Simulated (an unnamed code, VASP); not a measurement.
# KGaH6 in VASP and in the unnamed code

```xyz
8
Lattice="4.8317 0.0000 0.0000 0.0000 4.8317 0.0000 0.0000 0.0000 4.8317" Properties=species:S:1:pos:R:3 pbc="T T T"
K     0.0000    0.0000    0.0000
Ga    2.4159    2.4159    2.4159
H     0.0000    2.4159    3.6334
H     2.4159    1.1984    0.0000
H     3.6334    0.0000    2.4159
H     0.0000    2.4159    1.1984
H     2.4159    3.6334    0.0000
H     1.1984    0.0000    2.4159
```

Change from the starting cell: species swapped into the Nb6PdRh type (Pm-3, No. 200).

Alike in both runs: task single point; functional PBE; k mesh 4 × 4 × 4; occupations gaussian, width 0.1 eV; no spin polarisation.

```csv
,VASP,unnamed code
version,VASP 6.6.1,unnamed code
potentials or method,"VASP PAW PBE potentials, release 64 (K_sv, Ga_d, H)","scalar-relativistic, plane waves, PAW"
plane-wave cutoff (eV),520,420
valence electrons in the cell,28,28
```

VASP gave:

* gap on the k mesh at the Fermi level (eV): none
* pressure (GPa): -6.6
* rms of the force components (eV/Å): 0.057

Problem. What did the unnamed code give for the same quantities?

Solution. gap on the k mesh at the Fermi level (eV): none; pressure (GPa): -6.6; rms of the force components (eV/Å): 0.058.

Atom by atom the forces differ by 0.001 eV/Å (rms over components). A gap of «none» marks a metal or a gap that the smearing closes.

Time and hardware:

|  | VASP | unnamed code |
| --- | --- | --- |
| wall time | not given | 1.8 s |
| run on | 1 core | 1 thread |
| processor | Intel Xeon 6975P-C (Granite Rapids) | Arm Neoverse V2 |
| launch command | `mpirun -np 1 vasp_std > vasp.out` | `dft run input.yaml --threads 1 --pin off --max-ram 2048MiB --backend cpu --events-out ev --progress --plain --runs-dir out` |

Each time is that of a single run on a shared host, so it is rough. A time includes anything else that the run computed. The unnamed code was a development build. These times show the scale of the cost.
